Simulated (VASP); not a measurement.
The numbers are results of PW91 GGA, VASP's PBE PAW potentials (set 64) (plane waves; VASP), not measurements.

The input files of a VASP run:

**KPOINTS**
```
Automatic mesh
0
Gamma
12 12 12
0 0 0
```

### INCAR
```
SYSTEM  =  Na
PREC  =  Accurate; ENCUT  =  520; LREAL  =  .FALSE.
LASPH  =  .TRUE.
EDIFF  =  1E-7; NELM  =  100; ALGO  =  Normal
ISMEAR  =  1; SIGMA  =  0.1
GGA  =  91
ISIF  =  2
LWAVE  =  .FALSE.; LCHARG  =  .FALSE.
```

### POSCAR
```
Na
1
   -2.1176093897     2.1176093897     2.1176093897
    2.1176093897    -2.1176093897     2.1176093897
    2.1176093897     2.1176093897    -2.1176093897
Na
1
Direct
  0.0000000000   0.0000000000   0.0000000000
```

POTCAR, in this order: Na_pv (PBE.64 set). Program: vasp_std.

The run wrote:

**OSZICAR**
```
       N       E                     dE             d eps       ncg     rms          rms(c)
DAV:   1     0.202343993132E+02    0.20234E+02   -0.40055E+03  1022   0.854E+02
DAV:   2    -0.896784908580E+00   -0.21131E+02   -0.21118E+02  1057   0.138E+02
DAV:   3    -0.129526721149E+01   -0.39848E+00   -0.39847E+00  1316   0.275E+01
DAV:   4    -0.129901444175E+01   -0.37472E-02   -0.37472E-02  1232   0.240E+00
DAV:   5    -0.129906747867E+01   -0.53037E-04   -0.53037E-04  1330   0.249E-01    0.202E-01
DAV:   6    -0.129958066170E+01   -0.51318E-03   -0.39315E-04  1106   0.207E-01    0.137E-01
DAV:   7    -0.130031933155E+01   -0.73867E-03   -0.18459E-03  1043   0.404E-01    0.780E-03
DAV:   8    -0.130033182534E+01   -0.12494E-04   -0.16647E-05  1190   0.506E-02    0.227E-03
DAV:   9    -0.130033248966E+01   -0.66431E-06   -0.84955E-07  1148   0.869E-03    0.589E-04
DAV:  10    -0.130033247318E+01    0.16471E-07   -0.82643E-08   973   0.572E-03
   1 F= -.13003325E+01 E0= -.13000677E+01  d E =-.794366E-03
```

OUTCAR:
```
------------------------ aborting loop because EDIFF is reached ----------------------------------------
  FORCE on cell =-STRESS in cart. coord.  units (eV):
  Direction    XX          YY          ZZ          XY          YZ          ZX
  --------------------------------------------------------------------------------------
  Total       -0.0404390     -0.0404390     -0.0404390      0.0000000      0.0000000      0.0000000
  in kB       -1.7057415     -1.7057415     -1.7057415      0.0000000      0.0000000      0.0000000
  external PRESSURE =      -1.7057415 kB  Pullay stress =       0.0000000 kB
  volume of cell :       37.98
      direct lattice vectors                 reciprocal lattice vectors
    -2.117609390  2.117609390  2.117609390     0.000000000  0.236115311  0.236115311
     2.117609390 -2.117609390  2.117609390     0.236115311  0.000000000  0.236115311
     2.117609390  2.117609390 -2.117609390     0.236115311  0.236115311  0.000000000
 POSITION                                       TOTAL-FORCE (eV/Angst)
 -----------------------------------------------------------------------------------
      0.00000      0.00000      0.00000        -0.000000      0.000000     -0.000000
 -----------------------------------------------------------------------------------
    total drift:                               -0.000000     -0.000000      0.000000
  FREE ENERGIE OF THE ION-ELECTRON SYSTEM (eV)
  ---------------------------------------------------
  free  energy   TOTEN  =        -1.3003324732 eV

  energy  without entropy=       -1.2995381071  energy(sigma->0) =       -1.30006768
```
(Selected blocks of OUTCAR.)

**OUTCAR**
```
 val. band max:        0.1874749986   @ k =  -0.3333   0.4167   0.1667

 cond. band min:       0.2977541734   @ k =   0.3333   0.1667   0.0000


 Fermi energy:         0.2175728802

 k-point     1 :       0.0000    0.0000    0.0000
  band No.  band energies     occupation
      1     -24.7734      2.00000
      2     -24.7734      2.00000
      3     -24.7734      2.00000
      4      -2.9664      2.00000
      5      11.8472      0.00000
      6      11.8472      0.00000
      7      11.8473      0.00000

 k-point     2 :       0.0833    0.0000    0.0000
  band No.  band energies     occupation
      1     -24.7756      2.00000
      2     -24.7741      2.00000
      3     -24.7734      2.00000
      4      -2.8462      2.00000
      5      10.3522      0.00000
      6      11.1341      0.00000
      7      11.3805      0.00000

 k-point     3 :       0.1667    0.0000    0.0000
  band No.  band energies     occupation
      1     -24.7815      2.00000
      2     -24.7761      2.00000
      3     -24.7734      2.00000
      4      -2.4872      2.00000
      5       8.2036      0.00000
      6      10.1784      0.00000
      7      10.6599      0.00000

 k-point     4 :       0.2500    0.0000    0.0000
  band No.  band energies     occupation
      1     -24.7895      2.00000
      2     -24.7789      2.00000
      3     -24.7733      2.00000
      4      -1.8942      2.00000
      5       6.1875      0.00000
      6       9.3958      0.00000
      7      10.0492      0.00000

 k-point     5 :       0.3333    0.0000    0.0000
  band No.  band energies     occupation
      1     -24.7975      2.00000
      2     -24.7816      2.00000
      3     -24.7733      2.00000
      4      -1.0748      2.00000
      5       4.3493      0.00000
      6       8.8288      0.00000
      7       9.6043      0.00000

 k-point     6 :       0.4167    0.0000    0.0000
  band No.  band energies     occupation
      1     -24.8033      2.00000
...
```

The compound is Na in the bcc structure. This cell is one point of a volume scan, at 1.03 of the reference volume.
